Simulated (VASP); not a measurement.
# H22SO10 in VASP: a series of runs

Runs on H22SO10. Level: PBE+D3(BJ). Tasks: single point.

All numbers are computed with VASP 6.6.1; they aren't measurements. Logs are shortened: lines on timing, memory, paths and dates and some standing lists are left out, and cuts for length are marked.

## (1) The structure

The cell holds a amorphous, 33 atoms: a = 6.868 Å, b = 6.868 Å, c = 6.868 Å, α = 90.00°, β = 90.00°, γ = 90.00°.

The cell was built by a generator and needn't be a form met in nature.

## (2) Single point, PBE+D3(BJ)

INCAR

```
SYSTEM = H22SO10
PREC     = Accurate       ! precision mode
ENCUT    = 520            ! plane-wave cutoff, eV
EDIFF    = 1E-6           ! SCF threshold, eV
ISMEAR   = -1             ! smearing method
SIGMA    = 0.05           ! smearing width, eV
LREAL    = Auto         
LASPH    = .True.         ! aspherical terms in the spheres
NELM     = 60             ! most SCF steps
ALGO     = Normal         ! electronic algorithm
ISIF     = 2              ! what is computed and relaxed
LWAVE    = .False.        ! write WAVECAR
LCHARG   = .True.         ! write CHGCAR
GGA      = PE             ! functional
IVDW     = 12             ! dispersion correction
LELF     = .True.         ! ELF
LVHAR    = .True.       
NBANDS   = 66             ! bands
```

KPOINTS

```
Automatic mesh
0
Gamma
  1 1 1
  0 0 0
```

POSCAR

```
H22SO10
1.0
    6.8682850000      0.0000000000      0.0000000000
    0.0000000000      6.8682850000      0.0000000000
    0.0000000000      0.0000000000      6.8682850000
O H S
10 22 1
Direct
    0.3433899438      0.0370106948      0.8397438371
    0.2776966885      0.8996277819      0.3175901990
    1.0120284758      0.1412142915      0.1335122232
    0.5486813666      0.5224157122      0.1032863371
    0.6894006291      0.4298889752      0.7502600722
    0.0634656250      0.7334727665      0.8385790630
    0.4499813272      0.2825596201      0.4580182680
    0.6571946272     -0.0417862683      0.1294209544
    0.2238695686      0.3990224634      0.9274513215
    0.8544199899     -0.0628395589      0.5237697620
    0.2936395330      0.1820541809      0.8557012413
    0.4098694216      0.0511772590      0.7148509417
    0.2706352459      0.7663630732      0.3554599147
    0.2239278073      0.8883149141      0.1839906177
    0.8711344972      0.1057323626      0.1218499232
    1.0538001845      0.2324597771      0.0314343391
    0.6236782545      0.4910396118     -0.0230334064
    0.5542431626      0.6720454961      0.0906630986
    0.7939099790      0.4690981810      0.6563647257
    0.5887059142      0.3545426551      0.6777820082
   -0.0075564715      0.7434315844      0.9653792759
    0.1490328372      0.8417676319      0.8410978869
    0.3362120238      0.2067619500      0.4089376023
    0.5219643623      0.3480781592      0.3576438660
    0.5417364014      0.0040039107      0.0544823053
    0.6336516321     -0.0750696862      0.2615208891
    0.1492366726      0.5089771318      0.8733621275
    0.3418174988      0.4606390096      0.9889077113
    0.9818171494     -0.0325845535      0.4560818312
    0.8930176893     -0.0849557058      0.6580390884
    1.1899477089      0.4447689634      0.4284766867
    0.9793420046      0.3417155811      0.2898831368
    1.0065394782      0.4957278273      0.4030263741
```

Potentials or basis: VASP PAW PBE potentials, release 64 (O, H, S).

Launch:

```sh
cat potpaw_PBE.64/O/POTCAR potpaw_PBE.64/H/POTCAR potpaw_PBE.64/S/POTCAR > POTCAR
mpirun -np 1 vasp_gam > vasp.out
```

OUTCAR:

```text
SYSTEM = H22SO10
   PREC = Accurate
   ENCUT = 520
   EDIFF = 1E-6
   ISMEAR = -1
   LREAL = Auto
   LASPH = .True.
   NELM = 60
   ISIF = 2
   GGA = PE
   IVDW = 12
 IVDW          = 12

 ion  position               nearest neighbor table
   1  0.343  0.037  0.840-  12 0.98  11 1.06
   2  0.278  0.900  0.318-  13 0.95  14 0.99
   3  0.012  0.141  0.134-  16 0.98  15 1.00
   4  0.549  0.522  0.103-  17 1.03  18 1.03
   5  0.689  0.430  0.750-  20 1.00  19 1.00
   6  0.063  0.733  0.839-  22 0.95  21 1.00
   7  0.450  0.283  0.458-  24 0.96  23 1.00
   8  0.657  0.958  0.129-  26 0.95  25 1.00
   9  0.224  0.399  0.927-  27 0.99  28 1.01
  10  0.854  0.937  0.524-  30 0.97  29 1.01
  11  0.294  0.182  0.856-   1 1.06
  12  0.410  0.051  0.715-   1 0.98
  13  0.271  0.766  0.355-   2 0.95
  14  0.224  0.888  0.184-   2 0.99
  15  0.871  0.106  0.122-   3 1.00
  16  0.054  0.232  0.031-   3 0.98
[... 14 lines left out ...]
  31  0.190  0.445  0.428-  33 1.32
  32  0.979  0.342  0.290-  33 1.33
  33  0.007  0.496  0.403-  31 1.32  32 1.33

  LATTYP: Found a simple cubic cell.
 ALAT       =     6.8682850000

  Lattice vectors:

 A1 = (   6.8682850000,   0.0000000000,   0.0000000000)
 A2 = (   0.0000000000,   6.8682850000,   0.0000000000)
 A3 = (   0.0000000000,   0.0000000000,   6.8682850000)

Analysis of symmetry for initial positions (statically):
=====================================================================
 Subroutine PRICEL returns:
 Original cell was already a primitive cell.

 Routine SETGRP: Setting up the symmetry group for a
 simple cubic supercell.

 Subroutine GETGRP returns: Found  1 space group operations
 (whereof  1 operations were pure point group operations)
 out of a pool of 48 trial point group operations.

The static configuration has the point symmetry C_1 .

Analysis of symmetry for dynamics (positions and initial velocities):
=====================================================================
 Subroutine PRICEL returns:
 Original cell was already a primitive cell.

 Routine SETGRP: Setting up the symmetry group for a
 simple cubic supercell.

 Subroutine GETGRP returns: Found  1 space group operations
 (whereof  1 operations were pure point group operations)
 out of a pool of 48 trial point group operations.

The dynamic configuration has the point symmetry C_1 .

 Subroutine INISYM returns: Found  1 space group operations
 (whereof  1 operations are pure point group operations),
 and found     1 'primitive' translations

----------------------------------------------------------------------------------------

                                     Primitive cell

  volume of cell :     323.9999

  direct lattice vectors                    reciprocal lattice vectors
     6.868285000  0.000000000  0.000000000     0.145596754  0.000000000  0.000000000
     0.000000000  6.868285000  0.000000000     0.000000000  0.145596754  0.000000000
     0.000000000  0.000000000  6.868285000     0.000000000  0.000000000  0.145596754

  length of vectors
     6.868285000  6.868285000  6.868285000     0.145596754  0.145596754  0.145596754

  position of ions in fractional coordinates (direct lattice)
     0.343389944  0.037010695  0.839743837
     0.277696689  0.899627782  0.317590199
     0.012028476  0.141214291  0.133512223
     0.548681367  0.522415712  0.103286337
     0.689400629  0.429888975  0.750260072
     0.063465625  0.733472767  0.838579063
[... 25 lines left out ...]
     0.979342005  0.341715581  0.289883137
     0.006539478  0.495727827  0.403026374

  ion indices of the primitive-cell ions
   primitive index   ion index
                 1           1
                 2           2
                 3           3
                 4           4
                 5           5
                 6           6
[... 25 lines left out ...]
                32          32
                33          33

----------------------------------------------------------------------------------------

 KPOINTS: Automatic mesh

Automatic generation of k-mesh.
 Grid dimensions read from file:
 generate k-points for:    1    1    1

 Generating k-lattice:

  Cartesian coordinates                     Fractional coordinates (reciprocal lattice)
     0.145596754  0.000000000  0.000000000     1.000000000  0.000000000  0.000000000
     0.000000000  0.145596754  0.000000000     0.000000000  1.000000000  0.000000000
     0.000000000  0.000000000  0.145596754     0.000000000  0.000000000  1.000000000

  Length of vectors
     0.145596754  0.145596754  0.145596754

  Shift w.r.t. Gamma in fractional coordinates (k-lattice)
     0.000000000  0.000000000  0.000000000

 Subroutine IBZKPT returns following result:
 ===========================================

 Found      1 irreducible k-points:

 Following reciprocal coordinates:
            Coordinates               Weight
  0.000000  0.000000  0.000000      1.000000
   k-points           NKPTS =      1   k-points in BZ     NKDIM =      1   number of bands    NBANDS=     66
   number of dos      NEDOS =    301   number of ions     NIONS =     33
   total plane-waves  NPLWV = 157464
   dimension x,y,z NGX =    54 NGY =   54 NGZ =   54
   dimension x,y,z NGXF=   108 NGYF=  108 NGZF=  108
   ions per type =              10  22   1
   NGX,Y,Z   is equivalent  to a cutoff of  13.07, 13.07, 13.07 a.u.
   NGXF,Y,Z  is equivalent  to a cutoff of  26.14, 26.14, 26.14 a.u.
 SYSTEM =  H22SO10
   PREC   = accura    normal or accurate (medium, high low for compatibility)
   ISTART =      0    job   : 0-new  1-cont  2-samecut
   ICHARG =      2    charge: 1-file 2-atom 10-const
   ISPIN  =      1    spin polarized calculation?
   LNONCOLLINEAR =      F non collinear calculations
   LSORBIT =      F    spin-orbit coupling
   LASPH  =      T    aspherical Exc in radial PAW
   ENCUT  =  520.0 eV  38.22 Ry    6.18 a.u.  12.77 12.77 12.77*2*pi/ulx,y,z
   NELM   =     60;   NELMIN=  2; NELMDL= -5     # of ELM steps
   EDIFF  = 0.1E-05   stopping-criterion for ELM
   LREAL  =      T    real-space projection
   EDIFFG = 0.1E-04   stopping-criterion for IOM
   NSW    =      0    number of steps for IOM
   IBRION =     -1    ionic relax: 0-MD 1-quasi-New 2-CG
   NFREE  =      0    steps in history (QN), initial steepest desc. (CG)
   ISIF   =      2    stress and relaxation
   ISYM   =      2    0-nonsym 1-usesym 2-fastsym
   POTIM  = 0.5000    time-step for ionic-motion
   TEBEG  =    0.0;   TEEND  =   0.0 temperature during run
   PSTRESS=    0.0 pullay stress
   NELECT =      88.0000    total number of electrons
   NUPDOWN=      -1.0000    fix difference up-down
   EMIN   =  10.00;   EMAX   =-10.00  energy-range for DOS
   EFERMI =   0.00;   METHOD = LEGACY
   ISMEAR =    -1;   SIGMA  =   0.05  broadening in eV -4-tet -1-fermi 0-gaus
   EFERMI_NEDOS =   21; number of points for ismear=-14 and -15
   IALGO  =     38    algorithm
   IMIX   =      4    mixing-type and parameters
     AMIX     =   0.40;   BMIX     =  1.00
     AMIX_MAG =   1.60;   BMIX_MAG =  1.00
  volume/ion in A,a.u.               =       9.82        66.26
  Fermi-wavevector in a.u.,A,eV,Ry     =   1.060199  2.003486 15.293248  1.124022
  Thomas-Fermi vector in A             =   2.195572
   LORBIT       =      0    0 simple, 1 ext, 2 COOP (PROOUT), +10 PAW based schemes
   GGA     = PE    functional components
   LHFCALC =     F    Hartree Fock is set to
   AEXX    =    0.0000 exact exchange contribution
   IVDW    =    12    specifies the selected vdW correction
   LEPSILON=     F    determine dielectric tensor
   LRPA    =     F    only Hartree local field effects (RPA)
 non-spin polarized calculation
  energy-cutoff  :      520.00
  volume of cell :      324.00
 maximum number of plane-waves:      4367
 NGX is ok and might be reduce to    50
   NGX = 25   NGY = 25   NGZ = 25

 number of electron      88.0000003 magnetization

 Free energy of the ion-electron system (eV)
  ---------------------------------------------------
  ext. energy  EPLUGINS =         0.00000000
  ---------------------------------------------------
  free energy    TOTEN  =      -156.47762302 eV

  energy without entropy =     -156.47762302  energy(sigma->0) =     -156.47762302

 E-fermi :  -1.1349     XC(G=0):  -7.1351

 val. band max:       -2.3361405308   @ k =   0.0000   0.0000   0.0000
 cond. band min:       1.4474819706   @ k =   0.0000   0.0000   0.0000
 fundamental gap:      3.7836225013
 Fermi energy:        -1.1349102472

 k-point     1 :       0.0000    0.0000    0.0000
  band No.  band energies     occupation
      1     -22.4722      2.00000
      2     -22.1347      2.00000
      3     -21.9056      2.00000
      4     -21.7991      2.00000
      5     -21.6266      2.00000
      6     -21.4997      2.00000
[... 48 lines left out ...]
     55       6.2045      0.00000
     56       6.5989      0.00000
 [bands above 56 left out]

------------------------ aborting loop because EDIFF is reached ----------------------------------------

 Edisp (eV)   -1.33392

 E8    (eV) :    -0.2920

  FORCE on cell =-STRESS in cart. coord.  units (eV):
  Direction    XX          YY          ZZ          XY          YZ          ZX
  --------------------------------------------------------------------------------------
  -------------------------------------------------------------------------------------
  Total      -1.45858     0.33397    -0.37107    -1.11117     0.49654     0.41042
  in kB      -7.21267     1.65146    -1.83492    -5.49471     2.45540     2.02950
  external pressure =       -2.47 kB  Pullay stress =        0.00 kB

 VOLUME and BASIS-vectors are now :
 -----------------------------------------------------------------------------
  energy-cutoff  :      520.00
  volume of cell :      324.00
      direct lattice vectors                 reciprocal lattice vectors
     6.868285000  0.000000000  0.000000000     0.145596754  0.000000000  0.000000000
     0.000000000  6.868285000  0.000000000     0.000000000  0.145596754  0.000000000
     0.000000000  0.000000000  6.868285000     0.000000000  0.000000000  0.145596754

 POSITION                                       TOTAL-FORCE (eV/Angst)
 -----------------------------------------------------------------------------------
      2.35850      0.25420      5.76760        -0.315480      1.764703     -0.027837
      1.90730      6.17890      2.18130        -0.191271      0.477300     -1.093857
      0.08261      0.96990      0.91700        -0.630936     -0.467602      0.009864
      3.76850      3.58810      0.70940         0.609493      2.036963     -1.347147
      4.73500      2.95260      5.15300         0.030249     -0.081534     -0.197082
      0.43590      5.03770      5.75960        -2.101675     -1.076054      1.292318
[... 25 lines left out ...]
      6.72640      2.34700      1.99100        -0.104166     -0.932679     -0.665330
      0.04492      3.40480      2.76810        -0.802135      1.573998      0.494679
 -----------------------------------------------------------------------------------
    total drift:                               -0.002939     -0.005747     -0.010925

  FREE ENERGIE OF THE ION-ELECTRON SYSTEM (eV)
  ---------------------------------------------------
  free  energy   TOTEN  =      -157.8115477737 eV

  energy  without entropy=     -157.8115477736  energy(sigma->0) =     -157.81154777
```

It took 51 s on 1 thread of Intel Xeon Platinum 8488C (Sapphire Rapids), shared host; peak memory 0.36 GiB.

What came out:

```yaml
Free_energy: -157.8115 eV
Pressure: -0.2 GPa
Largest_force: 2.692 eV/Å
Band_gap_on_the_k_mesh: 3.78 eV, direct
Dispersion_energy_per_atom: -0.040 eV
```

Forces on the atoms (eV/Å):
```
O   -0.315  1.765 -0.028
O   -0.191  0.477 -1.094
O   -0.631 -0.468  0.010
O    0.609  2.037 -1.347
O    0.030 -0.082 -0.197
O   -2.102 -1.076  1.292
O   -1.179 -0.901  1.109
O    0.492  0.199 -2.142
O    0.394 -0.506 -0.030
O    1.042  0.633 -0.897
H    0.252 -1.362  0.137
H    0.199 -0.383 -0.045
H   -0.007 -1.157  0.727
H    0.081  0.748  0.711
H    0.472 -0.018 -0.257
H   -0.075  0.104  0.012
H   -0.351 -0.206  0.638
H    0.030 -1.733  0.600
H   -0.597 -0.401  0.424
H    0.678  0.498 -0.006
H    0.306 -0.040 -0.973
H    1.566  1.639 -0.111
H    1.242  0.444 -0.183
H    0.002  0.162 -1.107
H    0.244 -0.278  0.673
H   -0.683  0.113  1.267
H    0.076  0.226 -0.301
H   -0.233 -0.274  0.216
H   -1.271 -0.356  0.599
H    0.025 -0.267  0.076
H    0.801 -0.180  0.397
H   -0.104 -0.933 -0.665
S   -0.802  1.574  0.495
```

(Continued in part 2 of 2.)
